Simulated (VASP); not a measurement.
# RbCl in VASP: single point with PBE

Aim: the single point of RbCl with PBE.

All numbers are computed with VASP 6.6.1; they aren't measurements. Logs are shortened: lines on timing, memory, paths and dates and some standing lists are left out, and cuts for length are marked.

### 1 The cell of the first run

The cell holds a slab with vacuum, 10 atoms: a = 4.653 Å, b = 6.580 Å, c = 27.306 Å, α = 90.00°, β = 90.00°, γ = 90.00°.

### 2 Single point, PBE

The input, INCAR:

```
PREC = Accurate
ENCUT = 520
EDIFF = 1E-6
ISMEAR = 0
SIGMA = 0.01
LREAL = False
LASPH = True
NELM = 80
ALGO = Normal
ISIF = 2
LWAVE = False
LCHARG = False
LDIPOL = True
IDIPOL = 3
DIPOL = 0.5 0.5 0.500
GGA = PE
NBANDS = 51
EFIELD = -0.05
```

The input, KPOINTS:

```
regular mesh
0
Gamma
  6 4 1
```

The input, POSCAR:

```
RbCl
1.0
    4.6527626200      0.0000000000      0.0000000000
    0.0000000000      6.5800000000      0.0000000000
    0.0000000000      0.0000000000     27.3055252404
Rb Cl
5 5
Direct
    0.5000000000      0.5000000000      0.3289777941
    0.0000000000      0.0000000000      0.4103153298
    0.5000000000      0.5000000000      0.5004525353
    0.0000000000      0.0000000000      0.5895069147
    0.5000000000      0.5000000000      0.6719973863
    0.5000000000      0.0000000000      0.3264189643
    0.0000000000      0.5000000000      0.4109809500
    0.5000000000      0.0000000000      0.4995464281
    0.0000000000      0.5000000000      0.5892493588
    0.5000000000      0.0000000000      0.6725543385
```

Potentials or basis: VASP PAW PBE potentials, release 64 (Rb_sv, Cl).

Launch:

```sh
cat potpaw_PBE.64/Rb_sv/POTCAR potpaw_PBE.64/Cl/POTCAR > POTCAR
mpirun -np 1 vasp_std > vasp.out
```

OUTCAR:

```text
PREC = Accurate
   ENCUT = 520
   EDIFF = 1E-6
   ISMEAR = 0
   LREAL = False
   LASPH = True
   NELM = 80
   ISIF = 2
   GGA = PE

 ion  position               nearest neighbor table
   1  0.500  0.500  0.329-   7 3.23   7 3.23   6 3.29   6 3.29   2 4.60   2 4.60   2 4.60   2 4.60
                             3 4.68
   2  0.000  0.000  0.410-   6 3.26   6 3.26   7 3.29   7 3.29   8 3.37   8 3.37   1 4.60   1 4.60
                             1 4.60   1 4.60   3 4.72   3 4.72   3 4.72   3 4.72   4 4.89
   3  0.500  0.500  0.500-   8 3.29   8 3.29   9 3.36   9 3.36   7 3.37   7 3.37   1 4.68   5 4.68
                             4 4.71   4 4.71   4 4.71   4 4.71   2 4.72   2 4.72   2 4.72   2 4.72
   4  0.000  0.000  0.590-  10 3.25  10 3.25   9 3.29   9 3.29   8 3.38   8 3.38   5 4.62   5 4.62
                             5 4.62   5 4.62   3 4.71   3 4.71   3 4.71   3 4.71   2 4.89
   5  0.500  0.500  0.672-   9 3.24   9 3.24  10 3.29  10 3.29   4 4.62   4 4.62   4 4.62   4 4.62
                             3 4.68
   6  0.500  0.000  0.326-   2 3.26   2 3.26   1 3.29   1 3.29
   7  0.000  0.500  0.411-   1 3.23   1 3.23   2 3.29   2 3.29   3 3.37   3 3.37
   8  0.500  0.000  0.500-   3 3.29   3 3.29   2 3.37   2 3.37   4 3.38   4 3.38
   9  0.000  0.500  0.589-   5 3.24   5 3.24   4 3.29   4 3.29   3 3.36   3 3.36
  10  0.500  0.000  0.673-   4 3.25   4 3.25   5 3.29   5 3.29

  LATTYP: Found a simple orthorhombic cell.
 ALAT       =     4.6527626200
 B/A-ratio  =     1.4142135624
 C/A-ratio  =     5.8686693198

  Lattice vectors:

 A1 = (   4.6527626200,   0.0000000000,   0.0000000000)
 A2 = (   0.0000000000,   6.5800000000,   0.0000000000)
 A3 = (   0.0000000000,   0.0000000000,  27.3055252404)

Analysis of symmetry for initial positions (statically):
=====================================================================
 Subroutine PRICEL returns:
 Original cell was already a primitive cell.

 Routine SETGRP: Setting up the symmetry group for a
 simple orthorhombic supercell.

 Subroutine GETGRP returns: Found  4 space group operations
 (whereof  4 operations were pure point group operations)
 out of a pool of  8 trial point group operations.

The static configuration has the point symmetry C_2v.

Analysis of symmetry for dynamics (positions and initial velocities):
=====================================================================
 An external electric field (EFIELD) may reduce the allowed symmetry operations
 Subroutine PRICEL returns:
 Original cell was already a primitive cell.

 Routine SETGRP: Setting up the symmetry group for a
 simple orthorhombic supercell.

 Subroutine GETGRP returns: Found  4 space group operations
 (whereof  4 operations were pure point group operations)
 out of a pool of  8 trial point group operations.

The dynamic configuration has the point symmetry C_2v.

 Subroutine INISYM returns: Found  4 space group operations
 (whereof  4 operations are pure point group operations),
 and found     1 'primitive' translations

----------------------------------------------------------------------------------------

                                     Primitive cell

  volume of cell :     835.9635

  direct lattice vectors                    reciprocal lattice vectors
     4.652762620  0.000000000  0.000000000     0.214926073  0.000000000  0.000000000
     0.000000000  6.580000000  0.000000000     0.000000000  0.151975684  0.000000000
     0.000000000  0.000000000 27.305525240     0.000000000  0.000000000  0.036622625

  length of vectors
     4.652762620  6.580000000 27.305525240     0.214926073  0.151975684  0.036622625

  position of ions in fractional coordinates (direct lattice)
     0.500000000  0.500000000  0.328977794
     0.000000000  0.000000000  0.410315330
     0.500000000  0.500000000  0.500452535
     0.000000000  0.000000000  0.589506915
     0.500000000  0.500000000  0.671997386
     0.500000000  0.000000000  0.326418964
     0.000000000  0.500000000  0.410980950
     0.500000000  0.000000000  0.499546428
     0.000000000  0.500000000  0.589249359
     0.500000000  0.000000000  0.672554338

  ion indices of the primitive-cell ions
   primitive index   ion index
                 1           1
                 2           2
                 3           3
                 4           4
                 5           5
                 6           6
                 7           7
                 8           8
                 9           9
                10          10

----------------------------------------------------------------------------------------

 KPOINTS: regular mesh

Automatic generation of k-mesh.
 Grid dimensions read from file:
 generate k-points for:    6    4    1

 Generating k-lattice:

  Cartesian coordinates                     Fractional coordinates (reciprocal lattice)
     0.035821012  0.000000000  0.000000000     0.166666667  0.000000000  0.000000000
     0.000000000  0.037993921  0.000000000     0.000000000  0.250000000  0.000000000
     0.000000000  0.000000000  0.036622625     0.000000000  0.000000000  1.000000000

  Length of vectors
     0.035821012  0.037993921  0.036622625

  Shift w.r.t. Gamma in fractional coordinates (k-lattice)
     0.000000000  0.000000000  0.000000000

 Subroutine IBZKPT returns following result:
 ===========================================

 Found     12 irreducible k-points:

 Following reciprocal coordinates:
            Coordinates               Weight
  0.000000  0.000000  0.000000      1.000000
  0.166667  0.000000  0.000000      2.000000
  0.333333  0.000000  0.000000      2.000000
  0.500000  0.000000  0.000000      1.000000
  0.000000  0.250000  0.000000      2.000000
  0.166667  0.250000  0.000000      4.000000
  0.333333  0.250000  0.000000      4.000000
  0.500000  0.250000  0.000000      2.000000
  0.000000  0.500000  0.000000      1.000000
  0.166667  0.500000  0.000000      2.000000
  0.333333  0.500000  0.000000      2.000000
  0.500000  0.500000  0.000000      1.000000
   k-points           NKPTS =     12   k-points in BZ     NKDIM =     12   number of bands    NBANDS=     51
   number of dos      NEDOS =    301   number of ions     NIONS =     10
   total plane-waves  NPLWV = 378000
   dimension x,y,z NGX =    36 NGY =   50 NGZ =  210
   dimension x,y,z NGXF=    72 NGYF=  100 NGZF=  420
   ions per type =               5   5
   NGX,Y,Z   is equivalent  to a cutoff of  12.86, 12.63, 12.79 a.u.
   NGXF,Y,Z  is equivalent  to a cutoff of  25.73, 25.27, 25.57 a.u.
 SYSTEM =  unknown system
   PREC   = accura    normal or accurate (medium, high low for compatibility)
   ISTART =      0    job   : 0-new  1-cont  2-samecut
   ICHARG =      2    charge: 1-file 2-atom 10-const
   ISPIN  =      1    spin polarized calculation?
   LNONCOLLINEAR =      F non collinear calculations
   LSORBIT =      F    spin-orbit coupling
   LASPH  =      T    aspherical Exc in radial PAW
   ENCUT  =  520.0 eV  38.22 Ry    6.18 a.u.   8.65 12.23 50.77*2*pi/ulx,y,z
   NELM   =     80;   NELMIN=  2; NELMDL= -5     # of ELM steps
   EDIFF  = 0.1E-05   stopping-criterion for ELM
   LREAL  =      F    real-space projection
[... 7 lines left out ...]
   TEBEG  =    0.0;   TEEND  =   0.0 temperature during run
   PSTRESS=    0.0 pullay stress
   NELECT =      80.0000    total number of electrons
   NUPDOWN=      -1.0000    fix difference up-down
   EMIN   =  10.00;   EMAX   =-10.00  energy-range for DOS
   EFERMI =   0.00;   METHOD = LEGACY
   ISMEAR =     0;   SIGMA  =   0.01  broadening in eV -4-tet -1-fermi 0-gaus
   EFERMI_NEDOS =   21; number of points for ismear=-14 and -15
   IALGO  =     38    algorithm
   IMIX   =      4    mixing-type and parameters
     AMIX     =   0.40;   BMIX     =  1.00
     AMIX_MAG =   1.60;   BMIX_MAG =  1.00
  volume/ion in A,a.u.               =      83.60       564.14
  Fermi-wavevector in a.u.,A,eV,Ry     =   0.748817  1.415059  7.629153  0.560727
  Thomas-Fermi vector in A             =   1.845193
   LORBIT       =      0    0 simple, 1 ext, 2 COOP (PROOUT), +10 PAW based schemes
   GGA     = PE    functional components
   LHFCALC =     F    Hartree Fock is set to
   AEXX    =    0.0000 exact exchange contribution
   IVDW    =     0    specifies the selected vdW correction
   LEPSILON=     F    determine dielectric tensor
   LRPA    =     F    only Hartree local field effects (RPA)
 non-spin polarized calculation
 Gauss-broadening in eV      SIGMA  =   0.01
  energy-cutoff  :      520.00
  volume of cell :      835.96
 maximum number of plane-waves:     22578
 NGX is ok and might be reduce to    36
   NGX = 17   NGY = 25   NGZ =101

 number of electron      79.9999995 magnetization

 dipolmoment           0.000000      0.000000     -0.095878 electrons x Angstroem

 Free energy of the ion-electron system (eV)
  ---------------------------------------------------
  ext. energy  EPLUGINS =         0.00000000
  ---------------------------------------------------
  free energy    TOTEN  =       -32.50445871 eV

  energy without entropy =      -32.50445871  energy(sigma->0) =      -32.50445871

 E-fermi :  -3.7181     XC(G=0):  -3.5341

 val. band max:       -3.7603604426   @ k =   0.0000   0.0000   0.0000
 cond. band min:       0.3620533875   @ k =   0.0000   0.0000   0.0000
 fundamental gap:      4.1224138301
 Fermi energy:        -3.7180544770

 k-point     1 :       0.0000    0.0000    0.0000
  band No.  band energies     occupation
      1     -28.9458      2.00000
      2     -28.8839      2.00000
      3     -28.4406      2.00000
      4     -28.0963      2.00000
      5     -28.0479      2.00000
      6     -16.5342      2.00000
[... 43 lines left out ...]
     50       3.2555      0.00000
     51       3.3118      0.00000
[... 592 lines left out ...]
     50       3.5015      0.00000
     51       3.5293      0.00000

------------------------ aborting loop because EDIFF is reached ----------------------------------------

 vacuum level on the upper side and lower side of the slab       (xc-potential included)         0.294        -0.494

  FORCE on cell =-STRESS in cart. coord.  units (eV):
  Direction    XX          YY          ZZ          XY          YZ          ZX
  --------------------------------------------------------------------------------------
  -------------------------------------------------------------------------------------
  Total        1.6812599     -0.8486033     -0.0037340      0.0000000      0.0000000      0.0000000
  in kB        3.2222417     -1.6264022     -0.0071564      0.0000000      0.0000000      0.0000000
  external PRESSURE =       0.5295610 kB  Pullay stress =       0.0000000 kB

 VOLUME and BASIS-vectors are now :
 -----------------------------------------------------------------------------
  energy-cutoff  :      520.00
  volume of cell :      835.96
      direct lattice vectors                 reciprocal lattice vectors
     4.652762620  0.000000000  0.000000000     0.214926073  0.000000000  0.000000000
     0.000000000  6.580000000  0.000000000     0.000000000  0.151975684  0.000000000
     0.000000000  0.000000000 27.305525240     0.000000000  0.000000000  0.036622625

 POSITION                                       TOTAL-FORCE (eV/Angst)
 -----------------------------------------------------------------------------------
      2.32638      3.29000      8.98291         0.000000      0.000000     -0.004068
      0.00000      0.00000     11.20388         0.000000      0.000000      0.001222
      2.32638      3.29000     13.66512         0.000000      0.000000     -0.000259
      0.00000      0.00000     16.09680         0.000000      0.000000     -0.001188
      2.32638      3.29000     18.34924         0.000000      0.000000      0.003662
      2.32638      0.00000      8.91304         0.000000      0.000000     -0.004288
      0.00000      3.29000     11.22205         0.000000      0.000000      0.001807
      2.32638      0.00000     13.64038         0.000000      0.000000     -0.000164
      0.00000      3.29000     16.08976         0.000000      0.000000     -0.001052
      2.32638      0.00000     18.36445         0.000000      0.000000      0.004329
 -----------------------------------------------------------------------------------
    total drift:                                0.000000      0.000000     -0.000001

  FREE ENERGIE OF THE ION-ELECTRON SYSTEM (eV)
  ---------------------------------------------------
  free  energy   TOTEN  =       -32.5044587083 eV

  energy  without entropy=      -32.5044587083  energy(sigma->0) =      -32.50445871

 vacuum level on the upper side and lower side of the slab         2.139         1.360
```

Wall time 17 min (1 thread of AMD EPYC 7R43 (Zen 3), shared host); peak memory 0.88 GiB.

Results:

```yaml
Free_energy: -32.5045 eV
Largest_force: 0.004 eV/Å
Band_gap_on_the_k_mesh: 4.12 eV
```

Forces on the atoms (eV/Å):
```
Rb   0.000  0.000 -0.004
Rb   0.000  0.000  0.001
Rb   0.000  0.000  0.000
Rb   0.000  0.000 -0.001
Rb   0.000  0.000  0.004
Cl   0.000  0.000 -0.004
Cl   0.000  0.000  0.002
Cl   0.000  0.000  0.000
Cl   0.000  0.000 -0.001
Cl   0.000  0.000  0.004
```
